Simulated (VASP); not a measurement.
# NbSiO4 (P1) in VASP: relaxation of cell and atoms with PBE

Aim: the relaxation of cell and atoms of NbSiO4 with PBE.

Program: VASP 6.6.1. These are calculated values, not measurements. Logs are shortened: lines on timing, memory, paths and dates and some standing lists are left out, and cuts for length are marked.

## (1) Starting point

The typed cell holds 12 atoms: a = 6.016 Å, b = 5.000 Å, c = 4.983 Å, α = 71.44°, β = 89.39°, γ = 88.36°.

The cell was built by a generator and needn't be a form met in nature.

## (2) Relaxation of cell and atoms, PBE

Input file INCAR:

```
SYSTEM = NbSiO4
ALGO = Fast
EDIFF = 1E-5
EDIFFG = -0.03
ENCUT = 520
GGA = PE
IBRION = 2
ISIF = 3
ISMEAR = 0
ISYM = 0
KPAR = 2
LASPH = .TRUE.
LCHARG = .FALSE.
LREAL = Auto
LWAVE = .FALSE.
NELM = 80
NSW = 110
PREC = Normal
SIGMA = 0.05
```

Input file KPOINTS:

```
k-points
0
G
  3 4 4
  0 0 0
```

Input file POSCAR:

```
NbSiO4
1.0
    6.0154185700      0.0469044400      0.0724271800
    0.0717285400      2.9213926000      4.0573475300
    0.0272337300     -2.9063923600      4.0469333400
Nb Si O
2 2 8
Direct
    0.7582065600      0.9762267000      0.0094699500
    0.2373440200      0.9417870900      0.0081266400
    0.5042800400      0.6021127800      0.6400979900
    0.9909709400      0.3215870700      0.3139098500
    0.2849046300      0.7280763000      0.7754877100
    0.7469821400      0.7565025200      0.7393337000
    0.5003750300      0.3076250300      0.7548929900
    0.4930339800      0.7426920200      0.3014943200
    0.2234517500      0.2059172200      0.2304015300
    0.7754409500      0.1919428800      0.2379087600
    0.9949463300      0.2436246000      0.7034077900
    0.0094962500      0.6881643600      0.2248862800
```

Potentials or basis: VASP PAW PBE potentials, release 64 (Nb_sv, Si, O).

Launch:

```bash
> cat potpaw_PBE.64/Nb_sv/POTCAR potpaw_PBE.64/Si/POTCAR potpaw_PBE.64/O/POTCAR > POTCAR
> mpirun -np 2 vasp_std > vasp.out
```

OUTCAR:

```text
SYSTEM = NbSiO4
   EDIFF = 1E-5
   EDIFFG = -0.03
   ENCUT = 520
   GGA = PE
   IBRION = 2
   ISIF = 3
   ISMEAR = 0
   ISYM = 0
   LASPH = .TRUE.
   LREAL = Auto
   NELM = 80
   NSW = 110
   PREC = Normal

 ion  position               nearest neighbor table
   1  0.758  0.976  0.009-  10 1.81   6 1.99  12 2.11  11 2.21   8 2.24   7 2.31   2 2.88   4 3.02

   2  0.237  0.942  0.008-   5 1.83  12 1.96   9 1.98   8 2.13  11 2.27   7 2.47   1 2.88
   3  0.504  0.602  0.640-   7 1.40   8 1.61   5 1.67   6 1.82
   4  0.991  0.322  0.314-  10 1.57   9 1.60  12 1.75  11 1.85   1 3.02
   5  0.285  0.728  0.775-   3 1.67   2 1.83
   6  0.747  0.757  0.739-   3 1.82   1 1.99
   7  0.500  0.308  0.755-   3 1.40   1 2.31   2 2.47
   8  0.493  0.743  0.301-   3 1.61   2 2.13   1 2.24
   9  0.223  0.206  0.230-   4 1.60   2 1.98
  10  0.775  0.192  0.238-   4 1.57   1 1.81
  11  0.995  0.244  0.703-   4 1.85   1 2.21   2 2.27
  12  0.009  0.688  0.225-   4 1.75   2 1.96   1 2.11

IMPORTANT INFORMATION: All symmetrisations will be switched off!
NOSYMM: (Re-)initialisation of all symmetry stuff for point group C_1.

----------------------------------------------------------------------------------------

                                     Primitive cell

  volume of cell :     142.0244

  direct lattice vectors                    reciprocal lattice vectors
     6.015418570  0.046904440  0.072427180     0.166273759 -0.001265867 -0.002028044
     0.071728540  2.921392600  4.057347530    -0.002818678  0.171393307  0.123108764
     0.027233730 -2.906392360  4.046933340    -0.000149838 -0.171811708  0.123711414

  length of vectors
     6.016037425  5.000174866  4.982522221     0.166290945  0.211043547  0.211716318

  position of ions in fractional coordinates (direct lattice)
     0.758206560  0.976226700  0.009469950
     0.237344020  0.941787090  0.008126640
     0.504280040  0.602112780  0.640097990
     0.990970940  0.321587070  0.313909850
     0.284904630  0.728076300  0.775487710
     0.746982140  0.756502520  0.739333700
     0.500375030  0.307625030  0.754892990
     0.493033980  0.742692020  0.301494320
     0.223451750  0.205917220  0.230401530
     0.775440950  0.191942880  0.237908760
     0.994946330  0.243624600  0.703407790
     0.009496250  0.688164360  0.224886280

  ion indices of the primitive-cell ions
   primitive index   ion index
                 1           1
                 2           2
                 3           3
                 4           4
                 5           5
                 6           6
                 7           7
                 8           8
                 9           9
                10          10
                11          11
                12          12

----------------------------------------------------------------------------------------

 KPOINTS: k-points

Automatic generation of k-mesh.
 Grid dimensions read from file:
 generate k-points for:    3    4    4

 Generating k-lattice:

  Cartesian coordinates                     Fractional coordinates (reciprocal lattice)
     0.055424586 -0.000421956 -0.000676015     0.333333333 -0.000000000 -0.000000000
    -0.000704669  0.042848327  0.030777191     0.000000000  0.250000000  0.000000000
    -0.000037459 -0.042952927  0.030927853     0.000000000 -0.000000000  0.250000000

  Length of vectors
     0.055430315  0.052760887  0.052929080

  Shift w.r.t. Gamma in fractional coordinates (k-lattice)
     0.000000000  0.000000000  0.000000000

 Subroutine IBZKPT returns following result:
 ===========================================

 Found     26 irreducible k-points:

 Following reciprocal coordinates:
            Coordinates               Weight
  0.000000  0.000000  0.000000      1.000000
  0.333333  0.000000  0.000000      2.000000
  0.000000  0.250000  0.000000      2.000000
  0.333333  0.250000  0.000000      2.000000
 -0.333333  0.250000  0.000000      2.000000
  0.000000  0.500000  0.000000      1.000000
[... 16 lines left out ...]
  0.333333  0.250000  0.500000      2.000000
 -0.333333  0.250000  0.500000      2.000000
 [... further k-points ...]
   k-points           NKPTS =     26   k-points in BZ     NKDIM =     26   number of bands    NBANDS=     49
   number of dos      NEDOS =    301   number of ions     NIONS =     12
   total plane-waves  NPLWV =  28224
   dimension x,y,z NGX =    36 NGY =   28 NGZ =   28
   dimension x,y,z NGXF=    72 NGYF=   56 NGZF=   56
   ions per type =               2   2   8
   NGX,Y,Z   is equivalent  to a cutoff of   9.95,  9.31,  9.34 a.u.
   NGXF,Y,Z  is equivalent  to a cutoff of  19.90, 18.62, 18.68 a.u.
 SYSTEM =  NbSiO4
   PREC   = normal    normal or accurate (medium, high low for compatibility)
   ISTART =      0    job   : 0-new  1-cont  2-samecut
   ICHARG =      2    charge: 1-file 2-atom 10-const
   ISPIN  =      1    spin polarized calculation?
   LNONCOLLINEAR =      F non collinear calculations
   LSORBIT =      F    spin-orbit coupling
   LASPH  =      T    aspherical Exc in radial PAW
   ENCUT  =  520.0 eV  38.22 Ry    6.18 a.u.  11.19  9.30  9.26*2*pi/ulx,y,z
   NELM   =     80;   NELMIN=  2; NELMDL= -5     # of ELM steps
   EDIFF  = 0.1E-04   stopping-criterion for ELM
   LREAL  =      T    real-space projection
   EDIFFG = -.3E-01   stopping-criterion for IOM
   NSW    =    110    number of steps for IOM
   IBRION =      2    ionic relax: 0-MD 1-quasi-New 2-CG
   NFREE  =      1    steps in history (QN), initial steepest desc. (CG)
   ISIF   =      3    stress and relaxation
   ISYM   =      0    0-nonsym 1-usesym 2-fastsym
   POTIM  = 0.5000    time-step for ionic-motion
   TEBEG  =    0.0;   TEEND  =   0.0 temperature during run
   PSTRESS=    0.0 pullay stress
   NELECT =      82.0000    total number of electrons
   NUPDOWN=      -1.0000    fix difference up-down
   EMIN   =  10.00;   EMAX   =-10.00  energy-range for DOS
   EFERMI =   0.00;   METHOD = LEGACY
   ISMEAR =     0;   SIGMA  =   0.05  broadening in eV -4-tet -1-fermi 0-gaus
   EFERMI_NEDOS =   21; number of points for ismear=-14 and -15
   IALGO  =     68    algorithm
   IMIX   =      4    mixing-type and parameters
     AMIX     =   0.40;   BMIX     =  1.00
     AMIX_MAG =   1.60;   BMIX_MAG =  1.00
  volume/ion in A,a.u.               =      11.84        79.87
  Fermi-wavevector in a.u.,A,eV,Ry     =   1.363197  2.576068 25.283774  1.858305
  Thomas-Fermi vector in A             =   2.489620
   LORBIT       =      0    0 simple, 1 ext, 2 COOP (PROOUT), +10 PAW based schemes
   GGA     = PE    functional components
   LHFCALC =     F    Hartree Fock is set to
   AEXX    =    0.0000 exact exchange contribution
   IVDW    =     0    specifies the selected vdW correction
   LEPSILON=     F    determine dielectric tensor
   LRPA    =     F    only Hartree local field effects (RPA)
 conjugate gradient relaxation of ions
 non-spin polarized calculation
 RMM-DIIS sequential band-by-band and
 Gauss-broadening in eV      SIGMA  =   0.05
  energy-cutoff  :      520.00
  volume of cell :      142.02
 maximum number of plane-waves:      3839
   NGX = 23   NGY = 19   NGZ = 19

--------------------------------------- Ionic step        1  -------------------------------------------

 number of electron      82.0000032 magnetization

 Free energy of the ion-electron system (eV)
  ---------------------------------------------------
  ext. energy  EPLUGINS =         0.00000000
  ---------------------------------------------------
  free energy    TOTEN  =       -98.48167055 eV

  energy without entropy =      -98.48167055  energy(sigma->0) =      -98.48167055

------------------------ aborting loop because EDIFF is reached ----------------------------------------

  FORCE on cell =-STRESS in cart. coord.  units (eV):
  Direction    XX          YY          ZZ          XY          YZ          ZX
  --------------------------------------------------------------------------------------
  -------------------------------------------------------------------------------------
  Total       -3.3523512      9.6080911     15.2548493      0.1825893      8.7714873     -2.1013617
  in kB      -37.8178848    108.3889085    172.0900060      2.0597901     98.9511773    -23.7054683
  external PRESSURE =      80.8870099 kB  Pullay stress =       0.0000000 kB
[... 119 lines left out ...]
  FREE ENERGIE OF THE ION-ELECTRON SYSTEM (eV)
  ---------------------------------------------------
  free  energy   TOTEN  =      -100.6726589046 eV

  energy  without entropy=     -100.6726589046  energy(sigma->0) =     -100.67265890

[... ionic steps 4 to 26 ...]

--------------------------------------- Ionic step       27  -------------------------------------------

 number of electron      81.9999976 magnetization

------------------------ aborting loop because EDIFF is reached ----------------------------------------

  FORCE on cell =-STRESS in cart. coord.  units (eV):
  Direction    XX          YY          ZZ          XY          YZ          ZX
  --------------------------------------------------------------------------------------
  -------------------------------------------------------------------------------------
  Total       -0.0241247      0.0313135      0.0273323     -0.0486773      0.0126471      0.0222043
  in kB       -0.2711289      0.3519210      0.3071777     -0.5470657      0.1421357      0.2495452
  external PRESSURE =       0.1293233 kB  Pullay stress =       0.0000000 kB
[... 77 lines left out ...]
  energy  without entropy=     -101.9602648291  energy(sigma->0) =     -101.96026483

--------------------------------------- Ionic step       29  -------------------------------------------

 number of electron      81.9999978 magnetization

 Free energy of the ion-electron system (eV)
  ---------------------------------------------------
  ext. energy  EPLUGINS =         0.00000000
  ---------------------------------------------------
  free energy    TOTEN  =      -101.96045097 eV

  energy without entropy =     -101.96045097  energy(sigma->0) =     -101.96045097

 E-fermi :   6.1529     XC(G=0): -10.5053

 val. band max:        5.9138291648   @ k =  -0.3333  -0.2500   0.2500
 cond. band min:       6.5532549657   @ k =   0.0000   0.5000   0.5000
 fundamental gap:      0.6394258009
 Fermi energy:         6.1529192268

 k-point     1 :       0.0000    0.0000    0.0000
  band No.  band energies     occupation
      1     -50.4315      2.00000
      2     -50.3522      2.00000
      3     -26.9118      2.00000
      4     -26.7927      2.00000
      5     -26.7461      2.00000
      6     -26.4654      2.00000
[... 1237 lines left out ...]
     48       9.8187      0.00000
     49      10.5153      0.00000

 [... further k-points ...]
[... 5 lines left out ...]
  --------------------------------------------------------------------------------------
  -------------------------------------------------------------------------------------
  Total        0.0717881      0.0834907      0.0471077     -0.0027079     -0.0098938      0.0115995
  in kB        0.8071341      0.9387098      0.5296452     -0.0304454     -0.1112391      0.1304164
  external PRESSURE =       0.7584964 kB  Pullay stress =       0.0000000 kB
[... 27 lines left out ...]
  FREE ENERGIE OF THE ION-ELECTRON SYSTEM (eV)
  ---------------------------------------------------
  free  energy   TOTEN  =      -101.9604509739 eV

  energy  without entropy=     -101.9604509739  energy(sigma->0) =     -101.96045097

 reached required accuracy - stopping structural energy minimisation
```

Run time: 36 min. Hardware: 2 MPI ranks of Intel Xeon Platinum 8375C at 2.90GHz (Ice Lake), shared host; peak memory 0.25 GiB.

Results:

```yaml
Free_energy: -101.9605 eV
Relaxed_volume: 11.88 Å³/atom
Relaxed_cell: a = 6.022 Å, b = 5.024 Å, c = 5.023 Å, α = 69.65°, β = 90.01°, γ = 89.96°
Space_group_after_relaxing_to_0.05_Å: Amm2 (No. 38)
Energy_gained_by_relaxing: 289.9 meV/atom
Ionic_steps: 29
Pressure_after_relaxing: 0.1 GPa
Largest_force_after_relaxing: 0.022 eV/Å
Band_gap_on_the_k_mesh: 0.64 eV, indirect (least direct gap 1.18 eV)
```

Forces in eV/Å, atoms in the order of the input:
```
Nb   0.000 -0.003  0.002
Nb   0.004  0.009  0.005
Si   0.008 -0.009  0.019
Si   0.009 -0.002 -0.014
O   -0.012 -0.008 -0.006
O   -0.012 -0.003 -0.006
O    0.004  0.020 -0.005
O   -0.007 -0.014  0.004
O    0.015  0.003 -0.005
O   -0.015  0.002 -0.002
O    0.011  0.003 -0.004
O   -0.006  0.001  0.013
```

Step by step:
| step | energy change (eV) | largest force (eV/Å) | pressure (GPa) | volume (Å³) |
| --- | --- | --- | --- | --- |
| 1 | 0.0000 | 14.1405 | 8.09 | 142.02 |
| 2 | 1.7341 | 13.2453 | 2.49 | 154.26 |
| 3 | -2.1910 | 4.0345 | -5.78 | 146.39 |
| 4 | -2.2667 | 4.0987 | -5.57 | 145.99 |
| 5 | -2.3493 | 3.7234 | -3.68 | 144.47 |
| 6 | -2.3657 | 3.9630 | -4.57 | 145.01 |
| 7 | -2.5867 | 6.3221 | 2.41 | 140.30 |
| 8 | -3.1292 | 2.9496 | -2.33 | 142.39 |
| 9 | -3.2686 | 2.3275 | 3.33 | 139.04 |
| 10 | -3.3555 | 0.8666 | 0.83 | 140.29 |
| 11 | -3.4152 | 0.4944 | 0.80 | 140.77 |
| 12 | -3.4174 | 0.6654 | 0.84 | 140.88 |
| 13 | -3.4508 | 0.4391 | -0.25 | 141.98 |
| 14 | -3.4508 | 0.4386 | -0.26 | 141.98 |
| 15 | -3.4649 | 0.1687 | -0.04 | 142.15 |
| 16 | -3.4652 | 0.2059 | 0.01 | 142.18 |
| 17 | -3.4693 | 0.1896 | 0.03 | 142.23 |
| 18 | -3.4695 | 0.2274 | 0.04 | 142.24 |
| 19 | -3.4732 | 0.1207 | 0.03 | 142.31 |
| 20 | -3.4743 | 0.1138 | 0.02 | 142.37 |
| 21 | -3.4763 | 0.0816 | 0.09 | 142.44 |
| 22 | -3.4764 | 0.1022 | 0.11 | 142.45 |
| 23 | -3.4777 | 0.0534 | -0.07 | 142.62 |
| 24 | -3.4777 | 0.0602 | -0.08 | 142.63 |
| 25 | -3.4783 | 0.0363 | -0.04 | 142.61 |
| 26 | -3.4783 | 0.0488 | -0.03 | 142.61 |
| 27 | -3.4786 | 0.0359 | 0.01 | 142.56 |
| 28 | -3.4786 | 0.0433 | -0.01 | 142.55 |
| 29 | -3.4788 | 0.0225 | 0.08 | 142.50 |

Final structure:
```
Nb Si O
1.0
     6.02240    0.00343    0.00208
     0.00006    2.86845    4.12431
    -0.00099   -2.86947    4.12319
Nb Si O
2 2 8
Direct
  0.76771 0.97445 0.99369
  0.23497 0.97442 0.99395
  0.50205 0.62020 0.63902
  0.00135 0.32524 0.34521
  0.28684 0.74267 0.76095
  0.71764 0.74190 0.76082
  0.50136 0.26552 0.77168
  0.50187 0.75163 0.28434
  0.21936 0.21012 0.23080
  0.78354 0.21005 0.23073
  0.00109 0.21366 0.69640
  0.00165 0.67641 0.23182
```

Caveat: an odd mesh through Γ misses points on the zone boundary, where band edges often lie.
